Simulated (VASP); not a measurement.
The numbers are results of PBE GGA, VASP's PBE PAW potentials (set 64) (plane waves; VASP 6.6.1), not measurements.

VASP ran on this input.

**KPOINTS**
```
Regular mesh
0
G
 7 7 7
0 0 0
```

POSCAR:
```
V3Si
1
    4.5169175743    -0.0000000000    -0.0000000000
    0.0000000000     4.5169175743    -0.0000000000
    0.0000000000    -0.0000000000     4.5169175743
V Si
6 2
Direct
  0.2500000000   0.0000000000   0.5000000000
  0.5000000000   0.2500000000   0.0000000000
  0.5000000000   0.7500000000   0.0000000000
  0.7500000000   0.0000000000   0.5000000000
  0.0000000000   0.5000000000   0.7500000000
  0.0000000000   0.5000000000   0.2500000000
  0.5000000000   0.5000000000   0.5000000000
  0.0000000000   0.0000000000   0.0000000000
```

### INCAR
```
SYSTEM = V3Si
PREC = Accurate
ENCUT = 500
EDIFF = 1E-6
NELM = 100
ALGO = Normal
LREAL = .FALSE.
LASPH = .TRUE.
ISMEAR = 1
SIGMA = 0.1
GGA = PE
LMAXMIX = 4
LWAVE = .FALSE.
LCHARG = .FALSE.
IBRION = 2
ISIF = 3
NSW = 40
EDIFFG = -0.02
PSTRESS = 300
```

POTCAR, in this order: V_sv Si (PBE.64 set). Program: vasp_std.

The resulting files:

### OUTCAR
```
 ion  position               nearest neighbor table
   1  0.250  0.000  0.500-   4 2.26   4 2.26   8 2.53   8 2.53   7 2.53   7 2.53   5 2.77   6 2.77
                             6 2.77   5 2.77   2 2.77   2 2.77   3 2.77   3 2.77
   2  0.500  0.250  0.000-   3 2.26   3 2.26   8 2.53   7 2.53   7 2.53   8 2.53   6 2.77   5 2.77
                             6 2.77   5 2.77   4 2.77   1 2.77   4 2.77   1 2.77
   3  0.500  0.750  0.000-   2 2.26   2 2.26   8 2.53   7 2.53   7 2.53   8 2.53   6 2.77   5 2.77
                             6 2.77   5 2.77   4 2.77   1 2.77   4 2.77   1 2.77
   4  0.750  0.000  0.500-   1 2.26   1 2.26   8 2.53   8 2.53   7 2.53   7 2.53   5 2.77   6 2.77
                             6 2.77   5 2.77   3 2.77   2 2.77   3 2.77   2 2.77
   5  0.000  0.500  0.750-   6 2.26   6 2.26   8 2.53   7 2.53   8 2.53   7 2.53   3 2.77   4 2.77
                             1 2.77   4 2.77   1 2.77   2 2.77   3 2.77   2 2.77
   6  0.000  0.500  0.250-   5 2.26   5 2.26   8 2.53   7 2.53   8 2.53   7 2.53   3 2.77   4 2.77
                             1 2.77   4 2.77   1 2.77   2 2.77   3 2.77   2 2.77
   7  0.500  0.500  0.500-   1 2.53   2 2.53   3 2.53   4 2.53   5 2.53   6 2.53   2 2.53   3 2.53
                             1 2.53   4 2.53   5 2.53   6 2.53
   8  0.000  0.000  0.000-   1 2.53   2 2.53   3 2.53   4 2.53   5 2.53   6 2.53   1 2.53   4 2.53
                             5 2.53   6 2.53   2 2.53   3 2.53
  LATTYP: Found a simple cubic cell.
 ALAT       =     4.5169175743
 Subroutine PRICEL returns:
 Original cell was already a primitive cell.
 Subroutine GETGRP returns: Found 48 space group operations
The static configuration has the point symmetry T_h .
 The point group associated with its full space group is O_h .
The dynamic configuration has the point symmetry T_h .
...
```

**OSZICAR**
```
       N       E                     dE             d eps       ncg     rms          rms(c)
DAV:   1     0.135541004041E+04    0.13554E+04   -0.49073E+04  2064   0.189E+03
DAV:   2     0.120972110717E+02   -0.13433E+04   -0.13227E+04  2040   0.651E+02
DAV:   3    -0.737380555056E+02   -0.85835E+02   -0.83829E+02  2609   0.176E+02
DAV:   4    -0.762694674967E+02   -0.25314E+01   -0.24980E+01  2576   0.289E+01
DAV:   5    -0.763138602206E+02   -0.44393E-01   -0.44273E-01  2480   0.373E+00    0.605E+01
DAV:   6    -0.678167984473E+02    0.84971E+01   -0.63013E+01  2293   0.488E+01    0.979E+00
DAV:   7    -0.675901720537E+02    0.22663E+00   -0.22436E+00  2397   0.968E+00    0.823E+00
DAV:   8    -0.675184169510E+02    0.71755E-01   -0.26480E-01  2399   0.205E+00    0.705E-01
DAV:   9    -0.675155963314E+02    0.28206E-02   -0.14048E-02  2576   0.550E-01    0.503E-01
DAV:  10    -0.675151657561E+02    0.43058E-03   -0.24248E-03  2562   0.329E-01    0.122E-01
DAV:  11    -0.675151653672E+02    0.38890E-06   -0.76039E-05  2504   0.556E-02    0.428E-02
DAV:  12    -0.675151549657E+02    0.10401E-04   -0.27548E-06  1856   0.109E-02    0.151E-02
DAV:  13    -0.675151553043E+02   -0.33857E-06   -0.58854E-07  1408   0.453E-03
   1 F= -.50259273E+02 E0= -.50257809E+02  d E =-.502593E+02
       N       E                     dE             d eps       ncg     rms          rms(c)
DAV:   1    -0.674702385508E+02    0.44916E-01   -0.39916E-01  2126   0.550E+00    0.163E+00
DAV:   2    -0.674538975123E+02    0.16341E-01   -0.12140E-01  2179   0.230E+00    0.318E-01
DAV:   3    -0.674533130870E+02    0.58443E-03   -0.26917E-03  2292   0.309E-01    0.151E-01
DAV:   4    -0.674531463833E+02    0.16670E-03   -0.15850E-03  2227   0.130E-01    0.387E-02
DAV:   5    -0.674531181860E+02    0.28197E-04   -0.13973E-04  2436   0.547E-02    0.347E-02
DAV:   6    -0.674531179935E+02    0.19249E-06   -0.11388E-05  2154   0.223E-02    0.724E-03
DAV:   7    -0.674531164657E+02    0.15277E-05   -0.89169E-06  1920   0.997E-03    0.229E-03
DAV:   8    -0.674531157980E+02    0.66775E-06   -0.41156E-07  1255   0.429E-03
   2 F= -.50258852E+02 E0= -.50257398E+02  d E =0.420630E-03
       N       E                     dE             d eps       ncg     rms          rms(c)
DAV:   1    -0.675043174022E+02   -0.51201E-01   -0.19065E-01  2099   0.381E+00    0.112E+00
DAV:   2    -0.674965236704E+02    0.77937E-02   -0.58912E-02  2144   0.159E+00    0.220E-01
DAV:   3    -0.674962284919E+02    0.29518E-03   -0.13509E-03  2234   0.218E-01    0.102E-01
DAV:   4    -0.674961464075E+02    0.82084E-04   -0.76616E-04  2210   0.900E-02    0.269E-02
DAV:   5    -0.674961314517E+02    0.14956E-04   -0.68099E-05  2388   0.383E-02    0.237E-02
DAV:   6    -0.674961303507E+02    0.11010E-05   -0.54186E-06  1841   0.159E-02    0.503E-03
DAV:   7    -0.674961299610E+02    0.38972E-06   -0.41105E-06  1756   0.764E-03
   3 F= -.50259385E+02 E0= -.50257924E+02  d E =-.111679E-03
```

**OUTCAR**
```
------------------------ aborting loop because EDIFF is reached ----------------------------------------
  FORCE on cell =-STRESS in cart. coord.  units (eV):
  Direction    XX          YY          ZZ          XY          YZ          ZX
  --------------------------------------------------------------------------------------
  Total       17.2305279     17.2305279     17.2305279     -0.0000000     -0.0000000      0.0000000
  in kB      299.8917884    299.8917884    299.8917884     -0.0000000     -0.0000000      0.0000000
  external PRESSURE =      -0.1082116 kB  Pullay stress =     300.0000000 kB
  volume of cell :       92.05
      direct lattice vectors                 reciprocal lattice vectors
     4.515247181 -0.000000000  0.000000000     0.221471818 -0.000000000  0.000000000
     0.000000000  4.515247181 -0.000000000     0.000000000  0.221471818  0.000000000
    -0.000000000 -0.000000000  4.515247181     0.000000000  0.000000000  0.221471818
  FREE ENERGIE OF THE ION-ELECTRON SYSTEM (eV)
  ---------------------------------------------------
  free  energy   TOTEN  =       -67.4961299610 eV

  energy  without entropy=      -67.4917486140  energy(sigma->0) =      -67.49466951
  enthalpy is  TOTEN    =       -50.2593847200 eV   P V=       17.2367452410

 reached required accuracy - stopping structural energy minimisation
```
(Selected blocks of OUTCAR.)

CONTCAR:
```
V3Si
   1.00000000000000
     4.5152471810611958   -0.0000000000000000    0.0000000000000000
     0.0000000000000000    4.5152471810611958   -0.0000000000000000
    -0.0000000000000000   -0.0000000000000000    4.5152471810611958
  V               Si
     6     2
Direct
     0.2500000000000000    0.0000000000000000    0.5000000000000000
     0.5000000000000000    0.2500000000000000    0.0000000000000000
     0.5000000000000000    0.7500000000000000    0.0000000000000000
     0.7500000000000000    0.0000000000000000    0.5000000000000000
     0.0000000000000000    0.5000000000000000    0.7500000000000000
     0.0000000000000000    0.5000000000000000    0.2500000000000000
     0.5000000000000000    0.5000000000000000    0.5000000000000000
     0.0000000000000000    0.0000000000000000    0.0000000000000000
```

The compound is V3Si in the A15 structure. This run relaxes it under an external pressure of 30 GPa. Symmetry was kept, so distortions that lower it aren't found. The run is not spin-polarised, so no magnetic state was tried.
